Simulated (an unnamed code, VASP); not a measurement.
# Cross-check of BeC2 between VASP and the unnamed code

One calculation is typed for both programs; each brings its own data sets. How far apart do they land? The cell is generated by rule, not measured, and may not be a known phase. The cell is taken from a series of runs on this material, whose earlier steps may have relaxed, scaled, displaced or heated it; both programs get it as it stands.

Main program and level: unnamed code; plane waves, with VASP 6.6.1 beside it; LDA.

The structure was built from a prototype and need not be the compound's stable phase.

**1. Set-up**

It takes space group I4/mmm (No. 139, tetragonal). Conventional cell: a = 3.611 Å, b = 3.611 Å, c = 4.668 Å, α = 90.00°, β = 90.00°, γ = 90.00°. Nearest to Be lie 2 C at 1.71 Å. Nearest to C lie 1 C at 1.25 Å and 1 Be at 1.71 Å. Farther neighbours are not listed.

Structure file:

```cif
data_structure
_symmetry_space_group_name_H-M 'I4/mmm'
_symmetry_Int_Tables_number 139
_cell_length_a 3.6105
_cell_length_b 3.6105
_cell_length_c 4.6676
_cell_angle_alpha 90.000
_cell_angle_beta 90.000
_cell_angle_gamma 90.000
_cell_volume 60.85
loop_
_atom_site_label
_atom_site_type_symbol
_atom_site_symmetry_multiplicity
_atom_site_Wyckoff_symbol
_atom_site_fract_x
_atom_site_fract_y
_atom_site_fract_z
_atom_site_occupancy
Be1 Be 2 a 0.00000 0.00000 0.00000 1
C1 C 4 e 0.00000 0.00000 0.63399 1
```

**2. VASP: relaxation of cell and atoms, LDA**

The relaxed volume is the usual yardstick between codes: in a stiff, nearly cubic crystal its relative difference is about their pressure difference at one cell divided by the bulk modulus.

Lines of VASP's logs that name or quote its potential files are left out.

Contents of INCAR:

```
ALGO = Normal
EDIFF = 1E-6
EDIFFG = -0.001
ENCUT = 600
IBRION = 2
ISIF = 3
ISMEAR = 0
LASPH = T
LCHARG = F
LREAL = F
LWAVE = F
NELM = 100
NSW = 80
PREC = Accurate
SIGMA = 0.01
```

Contents of POSCAR:

```
BeC2
1.0
   -1.8052731496      1.8052731496      2.3338168678
    1.8052731496     -1.8052731496      2.3338168678
    1.8052731496      1.8052731496     -2.3338168678
Be C
1 2
Direct
    0.0000000000      0.0000000000      0.0000000000
    0.6339859778      0.6339859778      0.0000000000
    0.3660140222      0.3660140222      0.0000000000
```

Contents of KPOINTS:

```
k-points
0
Gamma
  12 12 12
```

The projector-augmented-wave data sets are Be and C (LDA family, release 64).

Run with:

```sh
> mpirun -np 1 vasp_std > vasp.out
```

Numbers of over 12 decimals in the logs are rounded to 6 here.

What it wrote:

```text
[banner, memory and clock lines left out]
POSCAR found type information on POSCAR BeC
 POSCAR found :  2 types and       3 ions
 LDA part: xc-table for (Slater(with rela. corr.)+CA(PZ))
 , standard interpolation
 POSCAR, INCAR and KPOINTS ok, starting setup
 FFT: planning ... GRIDC
 FFT: planning ... GRID_SOFT
 FFT: planning ... GRID
 WAVECAR not read
 entering main loop
N       E                     dE             d eps       ncg     rms          rms(c)
DAV:   1     0.178722740244E+02    0.17872E+02   -0.56960E+03  2934   0.111E+03
DAV:   2    -0.224487844913E+02   -0.40321E+02   -0.38491E+02  4114   0.162E+02
DAV:   3    -0.240675238938E+02   -0.16187E+01   -0.16152E+01  3633   0.363E+01
DAV:   4    -0.240791880162E+02   -0.11664E-01   -0.11662E-01  4633   0.333E+00
DAV:   5    -0.240792076788E+02   -0.19663E-04   -0.19661E-04  3725   0.104E-01    0.823E+00
DAV:   6    -0.219768167863E+02    0.21024E+01   -0.46649E+00  3398   0.144E+01    0.390E+00
DAV:   7    -0.216945420164E+02    0.28227E+00   -0.10762E+00  3871   0.762E+00    0.168E+00
DAV:   8    -0.216716525766E+02    0.22889E-01   -0.79225E-02  3736   0.197E+00    0.192E-01
DAV:   9    -0.216707202137E+02    0.93236E-03   -0.67161E-03  3628   0.617E-01    0.856E-02
DAV:  10    -0.216707347603E+02   -0.14547E-04   -0.20066E-04  3344   0.134E-01    0.187E-02
DAV:  11    -0.216707364570E+02   -0.16967E-05   -0.44183E-06  4438   0.230E-02    0.789E-03
DAV:  12    -0.216707360425E+02    0.41442E-06   -0.15594E-06  2028   0.936E-03
   1 F= -.21670736E+02 E0= -.21670736E+02  d E =-.216707E+02
[... from here on, the cycles between the ionic steps are left out ...]
   2 F= -.21580081E+02 E0= -.21580081E+02  d E =0.906551E-01
   3 F= -.21674351E+02 E0= -.21674351E+02  d E =-.361468E-02
   4 F= -.21672135E+02 E0= -.21672135E+02  d E =0.221587E-02
   5 F= -.21677099E+02 E0= -.21677099E+02  d E =-.274825E-02
   6 F= -.21677046E+02 E0= -.21677046E+02  d E =0.533404E-04
  20 F= -.21679440E+02 E0= -.21679440E+02  d E =-.117488E-05
  21 F= -.21679440E+02 E0= -.21679440E+02  d E =-.183620E-05
  22 F= -.21679440E+02 E0= -.21679440E+02  d E =-.200122E-05
  23 F= -.21679440E+02 E0= -.21679440E+02  d E =-.189141E-05
  24 F= -.21679440E+02 E0= -.21679440E+02  d E =-.154095E-05
  25 F= -.21679440E+02 E0= -.21679440E+02  d E =-.164381E-05
  26 F= -.21679440E+02 E0= -.21679440E+02  d E =-.176081E-05
  27 F= -.21679440E+02 E0= -.21679440E+02  d E =-.178964E-05
  28 F= -.21679442E+02 E0= -.21679442E+02  d E =-.151770E-05
  29 F= -.21679444E+02 E0= -.21679444E+02  d E =-.409422E-05
  30 F= -.21679445E+02 E0= -.21679445E+02  d E =-.458412E-05
  31 F= -.21679444E+02 E0= -.21679444E+02  d E =-.397306E-05
  32 F= -.21679445E+02 E0= -.21679445E+02  d E =-.430745E-05
  33 F= -.21679445E+02 E0= -.21679445E+02  d E =-.450989E-05
  34 F= -.21679445E+02 E0= -.21679445E+02  d E =-.446469E-05
  35 F= -.21679445E+02 E0= -.21679445E+02  d E =-.443340E-05
  36 F= -.21679445E+02 E0= -.21679445E+02  d E =-.496892E-06
  37 F= -.21679446E+02 E0= -.21679446E+02  d E =-.155692E-05
  38 F= -.21679447E+02 E0= -.21679447E+02  d E =-.206241E-05
  39 F= -.21679447E+02 E0= -.21679447E+02  d E =-.214729E-05
  40 F= -.21679447E+02 E0= -.21679447E+02  d E =-.206750E-05
  41 F= -.21679446E+02 E0= -.21679446E+02  d E =-.181821E-05
  42 F= -.21679446E+02 E0= -.21679446E+02  d E =-.180912E-05
  43 F= -.21679447E+02 E0= -.21679447E+02  d E =-.189584E-05
  44 F= -.21679447E+02 E0= -.21679447E+02  d E =-.192867E-05
  45 F= -.21679447E+02 E0= -.21679447E+02  d E =-.488943E-07
  46 F= -.21679447E+02 E0= -.21679447E+02  d E =-.995419E-07
  47 F= -.21679447E+02 E0= -.21679447E+02  d E =-.824527E-07
  48 F= -.21679447E+02 E0= -.21679447E+02  d E =-.845302E-07
       N       E                     dE             d eps       ncg     rms          rms(c)
DAV:   1    -0.216794467070E+02   -0.30413E-07   -0.50736E-08  1467   0.201E-03    0.217E-04
DAV:   2    -0.216794467059E+02    0.11129E-08   -0.56383E-09  1467   0.646E-04
  49 F= -.21679447E+02 E0= -.21679447E+02  d E =-.293032E-07
[... lines that VASP prints between these steps are left out, but for these:]
 ZBRENT: can't locate minimum, use default step
 ZBRENT: increasing intervall
 ZBRENT: bracketing found
 ZBRENT: interpolating
 ZBRENT: can't locate minimum, use default step
 ZBRENT: interpolating
 ZBRENT: bisectioning
 ZBRENT: bisectioning
 ZBRENT: interpolating
 ZBRENT: interpolating
 ZBRENT: interpolating
 ZBRENT: accuracy reached
 ZBRENT: can't locate minimum, use default step
 ZBRENT: extrapolating
 ZBRENT: increasing intervall
 ZBRENT: bracketing found
 ZBRENT: interpolating
 ZBRENT: bisectioning
 ZBRENT: bisectioning
 ZBRENT: interpolating
 ZBRENT: can't locate minimum, use default step
 ZBRENT: increasing intervall
```

From OUTCAR (step 2):

```text
 ion  position               nearest neighbor table
   1  0.000  0.000  0.000-   2 1.71   3 1.71
   2  0.634  0.634  0.000-   3 1.25   1 1.71
   3  0.366  0.366  0.000-   2 1.25   1 1.71

----------------------------------------------------------------------------------------

  volume of cell :      30.4237

  direct lattice vectors                    reciprocal lattice vectors
    -1.805273150  1.805273150  2.333816868     0.000000000  0.276966397  0.214241317
     1.805273150 -1.805273150  2.333816868     0.276966397  0.000000000  0.214241317
     1.805273150  1.805273150 -2.333816868     0.276966397  0.276966397  0.000000000

 Following reciprocal coordinates:
            Coordinates               Weight
  0.000000  0.000000  0.000000      1.000000
  0.083333  0.000000 -0.000000      8.000000
  0.166667 -0.000000  0.000000      8.000000
  0.250000  0.000000  0.000000      8.000000
  0.333333  0.000000  0.000000      8.000000
  0.416667  0.000000 -0.000000      8.000000
  0.500000  0.000000  0.000000      4.000000
  0.083333  0.083333  0.000000      8.000000
  0.166667  0.083333 -0.000000     16.000000
  0.250000  0.083333 -0.000000     16.000000
  0.333333  0.083333 -0.000000     16.000000
  0.416667  0.083333  0.000000     16.000000
  0.500000  0.083333  0.000000     16.000000
 -0.416667  0.083333 -0.000000     16.000000
 -0.333333  0.083333  0.000000     16.000000
 -0.250000  0.083333 -0.000000     16.000000
 -0.166667  0.083333  0.000000     16.000000
 -0.083333  0.083333  0.000000      4.000000
  0.166667  0.166667  0.000000      8.000000
  0.250000  0.166667  0.000000     16.000000
  0.333333  0.166667  0.000000     16.000000
  0.416667  0.166667 -0.000000     16.000000
  0.500000  0.166667 -0.000000     16.000000
 -0.416667  0.166667  0.000000     16.000000
 [... further k-points ...]
   k-points           NKPTS =    163   k-points in BZ     NKDIM =    163   number of bands    NBANDS=      9
[...]
3      -0.9050      2.00000
      4       1.3864      2.00000
      5       1.7772      2.00000
      6       5.9611      0.00000
      7       6.3108      0.00000
      8      11.1069      0.00000
      9      12.0532      0.00000

 k-point     6 :       0.4167    0.0000   -0.0000
  band No.  band energies     occupation
      1     -10.6026      2.00000
      2      -4.2188      2.00000
      3      -0.9600      2.00000
      4       1.2040      2.00000
      5       1.6952      2.00000
      6       5.6638      0.00000
      7       6.1155      0.00000
      8      11.7385      0.00000
      9      12.0060      0.00000

 k-point     7 :       0.5000    0.0000    0.0000
  band No.  band energies     occupation
      1     -10.5021      2.00000
      2      -4.4029      2.00000
      3      -0.9800      2.00000
      4       1.1415      2.00000
      5       1.6703      2.00000
      6       5.5527      0.00000
      7       6.0415      0.00000
      8      11.9509      0.00000
      9      12.0521      0.00000

 k-point     8 :       0.0833    0.0833    0.0000
  band No.  band energies     occupation
      1     -11.4922      2.00000
      2      -2.3951      2.00000
      3      -0.5865      2.00000
      4       1.9982      2.00000
      5       2.1274      2.00000
      6       6.5035      0.00000
      7       6.7421      0.00000
      8      10.5560      0.00000
      9      10.8718      0.00000

 [... further k-points ...]

------------------------ aborting loop because EDIFF is reached ----------------------------------------

  FORCE on cell =-STRESS in cart. coord.  units (eV):
  Direction    XX          YY          ZZ          XY          YZ          ZX
  --------------------------------------------------------------------------------------
  augment    -0.48251    -0.48251    -0.32259     0.00000     0.00000     0.00000
  -------------------------------------------------------------------------------------
  Total        0.0029547      0.0029547      0.0024420      0.0000000      0.0000000      0.0000000
  in kB        0.1617751      0.1617751      0.1337043      0.0000000      0.0000000      0.0000000
  external PRESSURE =       0.1524182 kB  Pullay stress =       0.0000000 kB

 VOLUME and BASIS-vectors are now :
 -----------------------------------------------------------------------------
  energy-cutoff  :      600.00
  volume of cell :       29.26
      direct lattice vectors                 reciprocal lattice vectors
    -1.776145881  1.776145881  2.318949352     0.000000000  0.281508408  0.215614886
     1.776145881 -1.776145881  2.318949352     0.281508408  0.000000000  0.215614886
     1.776145881  1.776145881 -2.318949352     0.281508408  0.281508408  0.000000000

 POSITION                                       TOTAL-FORCE (eV/Angst)
 -----------------------------------------------------------------------------------
      0.00000      0.00000     -0.00000         0.000000      0.000000      0.000000
      0.00000      0.00000      2.94174        -0.000000     -0.000000     -0.000520
      0.00000      0.00000      1.69616        -0.000000     -0.000000      0.000520
 -----------------------------------------------------------------------------------
    total drift:                                0.000000      0.000000     -0.000000

  FREE ENERGIE OF THE ION-ELECTRON SYSTEM (eV)
  ---------------------------------------------------
  free  energy   TOTEN  =       -21.6794467059 eV

  energy  without entropy=      -21.6794467059  energy(sigma->0) =      -21.67944671

 reached required accuracy - stopping structural energy minimisation

[... 16 further parts left out ...]
```

CONTCAR:

```
BeC2
   1.00000000000000
    -1.7761458810197861    1.7761458810197861    2.3189493520191133
     1.7761458810197861   -1.7761458810197861    2.3189493520191133
     1.7761458810197861    1.7761458810197861   -2.3189493520191133
  Be              C
     1     2
Direct
     0.0000000000000000    0.0000000000000000    0.0000000000000000
     0.6342822637064617    0.6342822637064617    0.0000000000000000
     0.3657177362935384    0.3657177362935384    0.0000000000000000
```

[end of part 1 of 2]

[Lines on the potential files, build, host, timing and source positions are cut from VASP's logs without a mark.]

[Logs are printed without paths, hosts, clocks, repeated set-up lines and the standing remarks that a program may print on its own settings, such as how far it seeks lower states.]

[Hosts, paths, dates, database ids (printed as entryN), source tags and the programs' standing remarks are cut or masked in the printed files.]

[VASP runs that did not converge can be left out without a line of their own.]
